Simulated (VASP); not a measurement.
# AlB3P4 (I4/mmm) in VASP: further runs

One crystal, AlB3P4, is run at these levels: PBE; tasks: relaxation of cell and atoms.

All numbers are computed with VASP 6.6.1; they aren't measurements. Logs are shortened: lines on timing, memory, paths and dates and some standing lists are left out, and cuts for length are marked.

### 1 Starting point

The structure is tetragonal, space group I4/mmm (No. 139). The conventional cell has a = 4.582 Å, b = 4.582 Å, c = 9.805 Å, α = 90.00°, β = 90.00°, γ = 90.00°. Around Al (site symmetry 4/mmm) lie 6 P at 2.08 to 2.29 Å. B (site symmetry -4m2) has 6 P at 2.32 to 2.45 Å as nearest neighbours. Around B (site symmetry 4/mmm) lie 4 P at 2.29 Å. Around P (site symmetry mmm) lie 2 Al at 2.29 Å and 4 B at 2.29 to 2.45 Å. P (site symmetry 4mm) has 1 Al at 2.08 Å and 4 B at 2.32 Å as nearest neighbours.

The cell was built by a generator and needn't be a form met in nature.

### 2 Relaxation of cell and atoms, PBE

INCAR

```
PREC = Normal
ENCUT = 520
EDIFF = 1E-4
ISMEAR = 0
SIGMA = 0.15
LREAL = False
LASPH = True
NELM = 60
ALGO = Fast
ISIF = 3
LWAVE = False
LCHARG = False
GGA = PE
IBRION = 2
NSW = 24
EDIFFG = -0.08
KPAR = 4
```

KPOINTS

```
regular mesh
0
Gamma
  4 4 4
```

POSCAR

```
AlB3P4
1.0
   -2.2910441500      2.2910441500      4.9024036200
    2.2910441500     -2.2910441500      4.9024036200
    2.2910441500      2.2910441500     -4.9024036200
Al B P
1 3 4
Direct
    0.0000000000      0.0000000000      0.0000000000
    0.7500000000      0.2500000000      0.5000000000
    0.2500000000      0.7500000000      0.5000000000
    0.5000000000      0.5000000000      0.0000000000
    0.0000000000      0.5000000000      0.5000000000
    0.2124149900      0.2124149900      0.0000000000
    0.5000000000      0.0000000000      0.5000000000
    0.7875850100      0.7875850100      0.0000000000
```

Potentials or basis: VASP PAW PBE potentials, release 64 (Al, B, P).

Run with:

```
$ cat potpaw_PBE.64/Al/POTCAR potpaw_PBE.64/B/POTCAR potpaw_PBE.64/P/POTCAR > POTCAR
$ mpirun -np 4 vasp_std > vasp.out
```

OUTCAR:

```text
PREC = Normal
   ENCUT = 520
   EDIFF = 1E-4
   ISMEAR = 0
   LREAL = False
   LASPH = True
   NELM = 60
   ISIF = 3
   GGA = PE
   IBRION = 2
   NSW = 24
   EDIFFG = -0.08

 ion  position               nearest neighbor table
   1  0.000  0.000  0.000-   6 2.08   8 2.08   7 2.29   5 2.29   5 2.29   7 2.29
   2  0.750  0.250  0.500-   8 2.32   6 2.32   8 2.32   6 2.32   5 2.45   7 2.45
   3  0.250  0.750  0.500-   8 2.32   6 2.32   8 2.32   6 2.32   5 2.45   7 2.45
   4  0.500  0.500  0.000-   5 2.29   7 2.29   7 2.29   5 2.29
   5  0.000  0.500  0.500-   1 2.29   4 2.29   1 2.29   4 2.29   3 2.45   2 2.45
   6  0.212  0.212  0.000-   1 2.08   3 2.32   2 2.32   2 2.32   3 2.32
   7  0.500  0.000  0.500-   1 2.29   4 2.29   4 2.29   1 2.29   3 2.45   2 2.45
   8  0.788  0.788  0.000-   1 2.08   2 2.32   3 2.32   2 2.32   3 2.32

  LATTYP: Found a body centered tetragonal cell.
 ALAT       =     4.5820883000
 C/A-ratio  =     2.1398119368

  Lattice vectors:

 A1 = (  -2.2910441500,   2.2910441500,   4.9024036200)
 A2 = (   2.2910441500,  -2.2910441500,   4.9024036200)
 A3 = (   2.2910441500,   2.2910441500,  -4.9024036200)

Analysis of symmetry for initial positions (statically):
=====================================================================
 Subroutine PRICEL returns:
 Original cell was already a primitive cell.

 Routine SETGRP: Setting up the symmetry group for a
 body centered tetragonal supercell.

 Subroutine GETGRP returns: Found 16 space group operations
 (whereof 16 operations were pure point group operations)
 out of a pool of 16 trial point group operations.

The static configuration has the point symmetry D_4h.

Analysis of symmetry for dynamics (positions and initial velocities):
=====================================================================
 Subroutine PRICEL returns:
 Original cell was already a primitive cell.

 Routine SETGRP: Setting up the symmetry group for a
 body centered tetragonal supercell.

 Subroutine GETGRP returns: Found 16 space group operations
 (whereof 16 operations were pure point group operations)
 out of a pool of 16 trial point group operations.

The dynamic configuration has the point symmetry D_4h.

 Subroutine INISYM returns: Found 16 space group operations
 (whereof 16 operations are pure point group operations),
 and found     1 'primitive' translations

----------------------------------------------------------------------------------------

                                     Primitive cell

  volume of cell :     102.9286

  direct lattice vectors                    reciprocal lattice vectors
    -2.291044150  2.291044150  4.902403620     0.000000000  0.218241102  0.101990786
     2.291044150 -2.291044150  4.902403620     0.218241102  0.000000000  0.101990786
     2.291044150  2.291044150 -4.902403620     0.218241102  0.218241102  0.000000000

  length of vectors
     5.876336261  5.876336261  5.876336261     0.240896864  0.240896864  0.308639526

  position of ions in fractional coordinates (direct lattice)
     0.000000000  0.000000000  0.000000000
     0.750000000  0.250000000  0.500000000
     0.250000000  0.750000000  0.500000000
     0.500000000  0.500000000  0.000000000
     0.000000000  0.500000000  0.500000000
     0.212414990  0.212414990  0.000000000
     0.500000000  0.000000000  0.500000000
     0.787585010  0.787585010  0.000000000

  ion indices of the primitive-cell ions
   primitive index   ion index
                 1           1
                 2           2
                 3           3
                 4           4
                 5           5
                 6           6
                 7           7
                 8           8

----------------------------------------------------------------------------------------

 KPOINTS: regular mesh

Automatic generation of k-mesh.
 Grid dimensions read from file:
 generate k-points for:    4    4    4

 Generating k-lattice:

  Cartesian coordinates                     Fractional coordinates (reciprocal lattice)
     0.000000000  0.054560275  0.025497697     0.250000000  0.000000000 -0.000000000
     0.054560275  0.000000000  0.025497697     0.000000000  0.250000000 -0.000000000
     0.054560275  0.054560275  0.000000000     0.000000000  0.000000000  0.250000000

  Length of vectors
     0.060224216  0.060224216  0.077159882

  Shift w.r.t. Gamma in fractional coordinates (k-lattice)
     0.000000000  0.000000000  0.000000000

 Subroutine IBZKPT returns following result:
 ===========================================

 Found     13 irreducible k-points:

 Following reciprocal coordinates:
            Coordinates               Weight
  0.000000  0.000000  0.000000      1.000000
  0.250000  0.000000 -0.000000      8.000000
  0.500000  0.000000 -0.000000      4.000000
  0.250000  0.250000 -0.000000      8.000000
  0.500000  0.250000 -0.000000     16.000000
 -0.250000  0.250000  0.000000      4.000000
  0.500000  0.500000 -0.000000      2.000000
  0.250000  0.250000  0.250000      2.000000
 -0.250000  0.250000  0.250000      4.000000
  0.500000  0.500000  0.250000      4.000000
 -0.250000  0.500000  0.250000      8.000000
 -0.250000 -0.250000  0.250000      2.000000
  0.500000  0.500000  0.500000      1.000000
   k-points           NKPTS =     13   k-points in BZ     NKDIM =     13   number of bands    NBANDS=     21
   number of dos      NEDOS =    301   number of ions     NIONS =      8
   total plane-waves  NPLWV =  46656
   dimension x,y,z NGX =    36 NGY =   36 NGZ =   36
   dimension x,y,z NGXF=    72 NGYF=   72 NGZF=   72
   ions per type =               1   3   4
   NGX,Y,Z   is equivalent  to a cutoff of  10.18, 10.18, 10.18 a.u.
   NGXF,Y,Z  is equivalent  to a cutoff of  20.37, 20.37, 20.37 a.u.
 SYSTEM =  unknown system
   PREC   = normal    normal or accurate (medium, high low for compatibility)
   ISTART =      0    job   : 0-new  1-cont  2-samecut
   ICHARG =      2    charge: 1-file 2-atom 10-const
   ISPIN  =      1    spin polarized calculation?
   LNONCOLLINEAR =      F non collinear calculations
   LSORBIT =      F    spin-orbit coupling
   LASPH  =      T    aspherical Exc in radial PAW
   ENCUT  =  520.0 eV  38.22 Ry    6.18 a.u.  10.93 10.93 10.93*2*pi/ulx,y,z
   NELM   =     60;   NELMIN=  2; NELMDL= -5     # of ELM steps
   EDIFF  = 0.1E-03   stopping-criterion for ELM
   LREAL  =      F    real-space projection
   EDIFFG = -.8E-01   stopping-criterion for IOM
   NSW    =     24    number of steps for IOM
   IBRION =      2    ionic relax: 0-MD 1-quasi-New 2-CG
   NFREE  =      1    steps in history (QN), initial steepest desc. (CG)
   ISIF   =      3    stress and relaxation
   ISYM   =      2    0-nonsym 1-usesym 2-fastsym
   POTIM  = 0.5000    time-step for ionic-motion
   TEBEG  =    0.0;   TEEND  =   0.0 temperature during run
   PSTRESS=    0.0 pullay stress
   NELECT =      32.0000    total number of electrons
   NUPDOWN=      -1.0000    fix difference up-down
   EMIN   =  10.00;   EMAX   =-10.00  energy-range for DOS
   EFERMI =   0.00;   METHOD = LEGACY
   ISMEAR =     0;   SIGMA  =   0.15  broadening in eV -4-tet -1-fermi 0-gaus
   EFERMI_NEDOS =   21; number of points for ismear=-14 and -15
   IALGO  =     68    algorithm
   IMIX   =      4    mixing-type and parameters
     AMIX     =   0.40;   BMIX     =  1.00
     AMIX_MAG =   1.60;   BMIX_MAG =  1.00
  volume/ion in A,a.u.               =      12.87        86.82
  Fermi-wavevector in a.u.,A,eV,Ry     =   1.109037  2.095777 16.734674  1.229964
  Thomas-Fermi vector in A             =   2.245572
   LORBIT       =      0    0 simple, 1 ext, 2 COOP (PROOUT), +10 PAW based schemes
   GGA     = PE    functional components
   LHFCALC =     F    Hartree Fock is set to
   AEXX    =    0.0000 exact exchange contribution
   IVDW    =     0    specifies the selected vdW correction
   LEPSILON=     F    determine dielectric tensor
   LRPA    =     F    only Hartree local field effects (RPA)
 conjugate gradient relaxation of ions
 non-spin polarized calculation
 RMM-DIIS sequential band-by-band and
 Gauss-broadening in eV      SIGMA  =   0.15
  energy-cutoff  :      520.00
  volume of cell :      102.93
 maximum number of plane-waves:      2792
   NGX = 21   NGY = 21   NGZ = 21

--------------------------------------- Ionic step        1  -------------------------------------------

 number of electron      31.9999999 magnetization

 Free energy of the ion-electron system (eV)
  ---------------------------------------------------
  ext. energy  EPLUGINS =         0.00000000
  ---------------------------------------------------
  free energy    TOTEN  =       -37.25320952 eV

  energy without entropy =      -37.18760501  energy(sigma->0) =      -37.22040727

------------------------ aborting loop because EDIFF is reached ----------------------------------------

  FORCE on cell =-STRESS in cart. coord.  units (eV):
  Direction    XX          YY          ZZ          XY          YZ          ZX
  --------------------------------------------------------------------------------------
  -------------------------------------------------------------------------------------
  Total       -3.9369858     -3.9369858     15.0301456      0.0000000      0.0000000      0.0000000
  in kB      -61.2827807    -61.2827807    233.9579446      0.0000000      0.0000000      0.0000000
  external PRESSURE =      37.1307944 kB  Pullay stress =       0.0000000 kB
[... 107 lines left out ...]
  FREE ENERGIE OF THE ION-ELECTRON SYSTEM (eV)
  ---------------------------------------------------
  free  energy   TOTEN  =       -39.1862996013 eV

  energy  without entropy=      -39.1365322666  energy(sigma->0) =      -39.16141593

 E-fermi :  10.2292     XC(G=0): -11.8958

 val. band max:       10.2172542044   @ k =   0.5000   0.5000   0.2500
 cond. band min:      10.2581707451   @ k =  -0.2500   0.2500   0.2500
 fundamental gap:      0.0409165408
 Fermi energy:        10.2291771321

 k-point     1 :       0.0000    0.0000    0.0000
  band No.  band energies     occupation
      1      -6.4612      2.00000
      2      -0.5039      2.00000
      3      -0.0645      2.00000
      4       0.3869      2.00000
      5       2.2344      2.00000
      6       2.6700      2.00000
[... 301 lines left out ...]
     20      11.5558      0.00000
     21      12.2653      0.00000

[... ionic steps 4 to 21 ...]

--------------------------------------- Ionic step       22  -------------------------------------------

 number of electron      32.0000003 magnetization

------------------------ aborting loop because EDIFF is reached ----------------------------------------
[... 79 lines left out ...]
--------------------------------------- Ionic step       24  -------------------------------------------

 number of electron      32.0000003 magnetization

 Free energy of the ion-electron system (eV)
  ---------------------------------------------------
  ext. energy  EPLUGINS =         0.00000000
  ---------------------------------------------------
  free energy    TOTEN  =       -40.57847467 eV

  energy without entropy =      -40.55022689  energy(sigma->0) =      -40.56435078

 E-fermi :   8.3188     XC(G=0): -11.2992

 val. band max:        8.2269558120   @ k =   0.5000   0.2500  -0.0000
 cond. band min:       8.3744136705   @ k =  -0.2500  -0.2500   0.2500
 fundamental gap:      0.1474578585
 Fermi energy:         8.3187783761

 k-point     1 :       0.0000    0.0000    0.0000
  band No.  band energies     occupation
      1      -6.9397      2.00000
      2      -1.9048      2.00000
      3      -1.5858      2.00000
      4      -0.8361      2.00000
      5       1.1159      2.00000
      6       1.2285      2.00000
[... 336 lines left out ...]
  FREE ENERGIE OF THE ION-ELECTRON SYSTEM (eV)
  ---------------------------------------------------
  free  energy   TOTEN  =       -40.5784746681 eV

  energy  without entropy=      -40.5502268935  energy(sigma->0) =      -40.56435078

 reached required accuracy - stopping structural energy minimisation
```

Run time: 2.7 min. Hardware: 4 MPI ranks of Intel Xeon Platinum 8488C (Sapphire Rapids), shared host; peak memory 0.22 GiB.

What came out:

```yaml
Free_energy: -40.5785 eV
Relaxed_volume: 12.04 Å³/atom
Relaxed_cell: a = 5.496 Å, b = 5.496 Å, c = 5.496 Å, α = 129.52°, β = 129.52°, γ = 74.17°
Space_group_after_relaxing_to_0.05_Å: I4/mmm (No. 139)
Energy_gained_by_relaxing: 415.7 meV/atom
Ionic_steps: 24
Pressure_after_relaxing: -0.2 GPa
Largest_force_after_relaxing: 0.078 eV/Å
Band_gap_on_the_k_mesh: none (metal or under the smearing width)
```

Forces in eV/Å, atoms in the order of the input:
```
Al   0.000  0.000  0.000
B    0.000  0.000  0.000
B    0.000  0.000  0.000
B    0.000  0.000  0.000
P    0.000  0.000  0.000
P    0.000  0.000 -0.078
P    0.000  0.000  0.000
P    0.000  0.000  0.078
```

Step by step:
```csv
step,energy change (eV),largest force (eV/Å),pressure (GPa),volume (Å³)
1,0.0000,5.6867,3.71,102.93
2,-1.9307,0.7269,-4.14,106.99
3,-1.9331,0.6721,-4.10,107.11
4,-2.1075,0.7852,0.19,102.05
5,-2.1684,0.9576,5.88,96.97
6,-2.2408,1.0521,6.40,96.19
7,-2.4420,1.1715,7.74,93.84
8,-2.7793,1.0814,12.17,89.04
9,0.0889,7.9718,50.27,79.03
10,-2.7074,1.3274,12.86,88.60
11,-2.4964,0.5842,23.86,83.87
12,-2.7173,1.1901,14.68,87.51
13,-2.9919,0.5488,11.14,89.08
14,-3.1398,1.4233,7.57,92.22
15,-3.1758,0.7011,8.17,91.23
16,-3.2682,0.2758,4.44,93.21
17,-3.2998,0.1578,0.15,95.79
18,-3.3007,0.0977,0.66,95.44
19,-3.3105,0.0534,0.40,95.69
20,-3.3243,0.0853,-0.34,96.43
21,-3.3244,0.0967,-0.33,96.49
22,-3.3240,0.1174,-0.49,96.61
23,-3.3244,0.1014,-0.42,96.53
24,-3.3253,0.0785,-0.15,96.31
```

Final structure:
```
CELL_PARAMETERS angstrom
-2.34348 2.34348 4.38423
2.34348 -2.34348 4.38423
2.34348 2.34348 -4.38423
ATOMIC_POSITIONS crystal
Al 0.00000 0.00000 0.00000
B 0.75000 0.25000 0.50000
B 0.25000 0.75000 0.50000
B 0.50000 0.50000 0.00000
P 0.00000 0.50000 0.50000
P 0.28085 0.28085 0.00000
P 0.50000 0.00000 0.50000
P 0.71915 0.71915 0.00000
```

Levels at points of the mesh, in eV from the Fermi level:
| k point | band 12 | band 13 | band 14 | band 15 | band 16 | band 17 | band 18 | band 19 | band 20 | band 21 |
| --- | --- | --- | --- | --- | --- | --- | --- | --- | --- | --- |
| (0.00, 0.00, 0.00) | -3.64 | -3.64 | -2.73 | -1.23 | 0.84 | 0.84 | 2.50 | 3.36 | 4.76 | 5.67 |
| (0.50, 0.00, 0.00) | -2.80 | -2.42 | -2.03 | -1.30 | -0.70 | 0.52 | 2.03 | 2.19 | 2.67 | 3.79 |
| (0.50, 0.50, 0.00) | -0.76 | 0.15 | 0.33 | 0.40 | 0.73 | 0.91 | 1.32 | 1.40 | 1.80 | 1.96 |
| (0.50, 0.50, 0.50) | -2.48 | -2.48 | -2.30 | -2.30 | -2.06 | -2.06 | -0.32 | 0.62 | 1.60 | 2.75 |

Caveat: the k mesh is coarse (spacing up to 0.48 Å⁻¹), so the values aren't converged; the relaxation stopped at a loose force limit of 0.08 eV/Å, so its end isn't a converged minimum.

(Part 1 of 2 ends here.)
